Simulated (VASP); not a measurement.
These are PBEsol GGA, VASP's PBE PAW potentials (set 64) (plane waves; VASP) values and carry that method's errors. For the alloy's cell: Settings: 520 eV cut-off, 8×8×8 Γ-centred mesh, tetrahedra with Blöchl corrections, potentials Ti_sv C Nb_sv.

```
end member       E (eV/atom)  V (Å³/atom)  gap (eV)
---------------  -----------  -----------  --------
NbC (rock salt)     -10.9286        11.00      0.00
TiC (rock salt)      -9.9009         9.90      0.00
```

An ordered cell with a fraction 0.50 of the second end member relaxes to

Space group P4/mmm (No. 123); a = 3.1001 Å, b = 3.1001 Å, c = 4.3668 Å, α = 90.00°, β = 90.00°, γ = 90.00°

```json
[
 {"atom": "Ti", "site": "1a", "symmetry": "4/mmm", "x": "0.0000", "y": "0.0000", "z": "0.0000"},
 {"atom": "C", "site": "1b", "symmetry": "4/mmm", "x": "0.0000", "y": "0.0000", "z": "0.5000"},
 {"atom": "C", "site": "1c", "symmetry": "4/mmm", "x": "0.5000", "y": "0.5000", "z": "0.0000"},
 {"atom": "Nb", "site": "1d", "symmetry": "4/mmm", "x": "0.5000", "y": "0.5000", "z": "0.5000"}
]
```
(The calculation used a cell of 8 atoms; values per cell refer to that cell.)

Estimate the mixing energy, the deviation from a linear volume and the gap.

Its energy is -10.4441 eV/atom, so the mixing energy is -29 meV/atom. The volume of 10.49 Å³/atom lies +0.4 % from the linear mean. The cell is without a gap at this level.
